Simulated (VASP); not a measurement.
All values below come from LDA (Ceperley-Alder, Perdew-Zunger), VASP's LDA PAW potentials (set 64) (plane waves; VASP).

The input files of a VASP run:

### KPOINTS
```
Regular mesh
0
Gamma
  6 6 1
```

INCAR:
```
ALGO = Normal
EDIFF = 1E-6
ENCUT = 400
ISIF = 2
ISMEAR = 0
LASPH = .TRUE.
LCHARG = .FALSE.
LMAXMIX = 4
LREAL = .FALSE.
LWAVE = .FALSE.
NELM = 100
PREC = Accurate
SIGMA = 0.05
SYSTEM = ZnO
```

**POSCAR**
```
ZnO
1.0
  3.1404850000   0.0000000000   0.0000000000
 -1.5702420000   2.7197390000   0.0000000000
  0.0000000000   0.0000000000  15.4102250000
Zn O
6 6
Cartesian
  0.0160981230  -0.0168950187   0.0223448262
 -0.0054644444  -0.0024804020   7.7369962555
  1.5661882997   0.9023006106  12.8139411124
 -0.0190372927   1.7809340525   5.1192767450
  1.5708048135   0.9067936195   2.5595613214
  0.0037171005   1.8304414615  10.2742281609
 -0.0260848670   0.0076587850  13.4825907752
 -0.0183420016   0.0058066428   5.7462725696
  1.5490004203   0.8746517440  10.9201785622
  0.0326001445   1.8491206290   3.1917966225
  1.5872295529   0.9219534447   0.6497721371
  0.0242652917   1.8186704311   8.3466401667
```

POTCAR, in this order: Zn O (LDA.64 set). Program: vasp_std.

The resulting files:

File OUTCAR:
```
 ion  position               nearest neighbor table
   1  0.002  0.994  0.001-  11 1.89  11 1.93  11 1.93   7 1.95
   2  0.998  0.999  0.502-  12 1.88  12 1.92  12 1.93   8 1.99
   3  0.665  0.332  0.832-   9 1.89   7 1.91   7 1.94   7 1.94
   4  0.321  0.655  0.332-   8 1.88  10 1.93   8 1.94   8 1.94
   5  0.667  0.333  0.166-  10 1.89  11 1.91  10 1.91  10 1.96
   6  0.338  0.673  0.667-   9 1.88  12 1.93   9 1.93   9 1.97
   7  0.993  0.003  0.875-   3 1.91   3 1.94   3 1.94   1 1.95
   8  0.995  0.002  0.373-   4 1.88   4 1.94   4 1.94   2 1.99
   9  0.654  0.322  0.709-   6 1.88   3 1.89   6 1.93   6 1.97
  10  0.350  0.680  0.207-   5 1.89   5 1.91   4 1.93   5 1.96
  11  0.675  0.339  0.042-   1 1.89   5 1.91   1 1.93   1 1.93
  12  0.342  0.669  0.542-   2 1.88   2 1.92   6 1.93   2 1.93
  LATTYP: Found a hexagonal cell.
 ALAT       =     3.1404850000
 C/A-ratio  =     4.9069570464
 Subroutine PRICEL returns:
 Original cell was already a primitive cell.
 Subroutine GETGRP returns: Found  1 space group operations
The static configuration has the point symmetry C_1 .
The dynamic configuration has the point symmetry C_1 .
 Subroutine INISYM returns: Found  1 space group operations
 Subroutine IBZKPT returns following result:
 Found     20 irreducible k-points:

 Following reciprocal coordinates:
            Coordinates               Weight
  0.000000  0.000000  0.000000      1.000000
  0.166667 -0.000000  0.000000      2.000000
  0.000000  0.166667  0.000000      2.000000
 -0.166667  0.166667  0.000000      2.000000
  0.333333 -0.000000  0.000000      2.000000
  0.000000  0.333333  0.000000      2.000000
 -0.333333  0.333333  0.000000      2.000000
  0.500000  0.000000  0.000000      1.000000
  0.000000  0.500000  0.000000      1.000000
  0.500000  0.500000  0.000000      1.000000
  0.166667  0.166667  0.000000      2.000000
 -0.166667  0.333333  0.000000      2.000000
 -0.333333  0.166667  0.000000      2.000000
  0.333333  0.166667  0.000000      2.000000
 -0.166667  0.500000  0.000000      2.000000
  0.500000  0.333333  0.000000      2.000000
 -0.333333  0.500000  0.000000      2.000000
  0.166667  0.333333  0.000000      2.000000
  0.500000 -0.166667  0.000000      2.000000
  0.333333  0.333333  0.000000      2.000000
   k-points           NKPTS =     20   k-points in BZ     NKDIM =     20   number of bands    NBANDS=     64
   number of dos      NEDOS =    301   number of ions     NIONS =     12
   total plane-waves  NPLWV =  43200
   dimension x,y,z NGX =    20 NGY =   20 NGZ =  108
   dimension x,y,z NGXF=    40 NGYF=   40 NGZF=  216
   ions per type =               6   6
   PREC   = accura    normal or accurate (medium, high low for compatibility)
   ISTART =      0    job   : 0-new  1-cont  2-samecut
   ICHARG =      2    charge: 1-file 2-atom 10-const
   ISPIN  =      1    spin polarized calculation?
   LNONCOLLINEAR =      F non collinear calculations
   LSORBIT =      F    spin-orbit coupling
   INIWAV =      1    electr: 0-lowe 1-rand  2-diag
   ENCUT  =  400.0 eV  29.40 Ry    5.42 a.u.   5.12  5.12 25.13*2*pi/ulx,y,z
   NELM   =    100;   NELMIN=  2; NELMDL= -5     # of ELM steps
   EDIFF  = 0.1E-05   stopping-criterion for ELM
   LREAL  =      F    real-space projection
   NLSPLINE    = F    spline interpolate recip. space projectors
   LMAXMIX     =    4 max onsite mixed and CHGCAR
   VOSKOWN=      0    Vosko Wilk Nusair interpolation
   EDIFFG = 0.1E-04   stopping-criterion for IOM
   NSW    =      0    number of steps for IOM
   NBLOCK =      1;   KBLOCK =      1    inner block; outer block
   IBRION =     -1    ionic relax: 0-MD 1-quasi-New 2-CG
   NFREE  =      0    steps in history (QN), initial steepest desc. (CG)
   ISIF   =      2    stress and relaxation
   ISYM   =      2    0-nonsym 1-usesym 2-fastsym
   TEIN   =    0.0    initial temperature
...
```

**OSZICAR**
```
       N       E                     dE             d eps       ncg     rms          rms(c)
DAV:   1     0.115500075354E+04    0.11550E+04   -0.43506E+04  2568   0.214E+03
DAV:   2     0.132889237474E+03   -0.10221E+04   -0.97103E+03  2576   0.552E+02
DAV:   3    -0.595581613822E+02   -0.19245E+03   -0.18818E+03  2712   0.217E+02
DAV:   4    -0.723297817448E+02   -0.12772E+02   -0.12677E+02  2928   0.597E+01
DAV:   5    -0.725081757159E+02   -0.17839E+00   -0.17822E+00  2928   0.736E+00    0.297E+01
DAV:   6    -0.629618792067E+02    0.95463E+01   -0.32257E+01  4248   0.720E+01    0.189E+01
DAV:   7    -0.634972752735E+02   -0.53540E+00   -0.90192E+00  2784   0.198E+01    0.101E+01
DAV:   8    -0.634813731427E+02    0.15902E-01   -0.27553E+00  3816   0.112E+01    0.310E+00
DAV:   9    -0.632913873671E+02    0.18999E+00   -0.67121E-01  4264   0.991E+00    0.584E-01
DAV:  10    -0.633028411012E+02   -0.11454E-01   -0.16788E-01  2840   0.216E+00    0.184E-01
DAV:  11    -0.633027861223E+02    0.54979E-04   -0.23574E-03  3072   0.482E-01    0.103E-01
DAV:  12    -0.633027834865E+02    0.26359E-05   -0.84253E-04  3760   0.413E-01    0.398E-02
DAV:  13    -0.633027670344E+02    0.16452E-04   -0.22383E-04  3144   0.125E-01    0.147E-02
DAV:  14    -0.633027683362E+02   -0.13018E-05   -0.45479E-05  3480   0.604E-02    0.916E-03
DAV:  15    -0.633027682291E+02    0.10704E-06   -0.79437E-06  3160   0.310E-02
   1 F= -.63302768E+02 E0= -.63302768E+02  d E =-.185985E-10
```

File OUTCAR:
```
------------------------ aborting loop because EDIFF is reached ----------------------------------------
  FORCE on cell =-STRESS in cart. coord.  units (eV):
  Direction    XX          YY          ZZ          XY          YZ          ZX
  --------------------------------------------------------------------------------------
  Total        1.1110735      3.7268940      1.0791716     -0.3851607     -0.5194918     -0.1246893
  in kB       13.5244752     45.3653946     13.1361523     -4.6883462     -6.3234824     -1.5177732
  external PRESSURE =      24.0086740 kB  Pullay stress =       0.0000000 kB
  volume of cell :      131.62
      direct lattice vectors                 reciprocal lattice vectors
     3.140485000  0.000000000  0.000000000     0.318422155  0.183841112  0.000000000
    -1.570242000  2.719739000  0.000000000     0.000000000  0.367682340  0.000000000
     0.000000000  0.000000000 15.410225000     0.000000000  0.000000000  0.064891979
  FREE ENERGIE OF THE ION-ELECTRON SYSTEM (eV)
  ---------------------------------------------------
  free  energy   TOTEN  =       -63.3027682291 eV

  energy  without entropy=      -63.3027682291  energy(sigma->0) =      -63.30276823
```
(Selected blocks of OUTCAR.)

**OUTCAR**
```
 val. band max:        1.7558908208   @ k =   0.0000   0.0000   0.0000

 cond. band min:       2.4432662159   @ k =   0.0000   0.0000   0.0000


 Fermi energy:         1.9654060544

 k-point     1 :       0.0000    0.0000    0.0000
  band No.  band energies     occupation
      1     -16.9801      2.00000
      2     -16.6749      2.00000
      3     -16.6137      2.00000
      4     -16.2853      2.00000
      5     -16.0443      2.00000
      6     -15.8892      2.00000
      7      -5.0900      2.00000
      8      -5.0056      2.00000
      9      -4.8222      2.00000
     10      -4.7954      2.00000
     11      -4.7792      2.00000
     12      -4.7015      2.00000
     13      -4.6400      2.00000
     14      -4.6030      2.00000
     15      -4.5847      2.00000
     16      -4.5530      2.00000
     17      -4.4934      2.00000
     18      -4.4447      2.00000
     19      -4.3827      2.00000
     20      -4.3025      2.00000
     21      -4.2610      2.00000
     22      -4.2420      2.00000
     23      -4.2145      2.00000
     24      -4.2029      2.00000
     25      -3.2523      2.00000
     26      -3.2502      2.00000
     27      -3.1757      2.00000
     28      -3.1672      2.00000
     29      -2.9949      2.00000
     30      -2.9851      2.00000
     31      -2.8943      2.00000
     32      -2.8936      2.00000
     33      -2.8749      2.00000
     34      -2.8677      2.00000
     35      -2.8039      2.00000
     36      -2.7862      2.00000
     37      -2.6175      2.00000
     38      -1.6585      2.00000
     39      -1.5412      2.00000
     40       0.1025      2.00000
     41       0.2584      2.00000
     42       0.6487      2.00000
     43       0.7171      2.00000
     44       0.9467      2.00000
     45       1.0151      2.00000
     46       1.0527      2.00000
     47       1.0590      2.00000
     48       1.3742      2.00000
     49       1.3990      2.00000
     50       1.5447      2.00000
     51       1.5568      2.00000
...
```

At this cut-off the stress carries a Pulay error, which pulls relaxed volumes low.

The structure was generated: ZnO was put into an ordered model structure, which need not be its known phase. The cell was not relaxed at this level, atoms are displaced from their ideal sites.
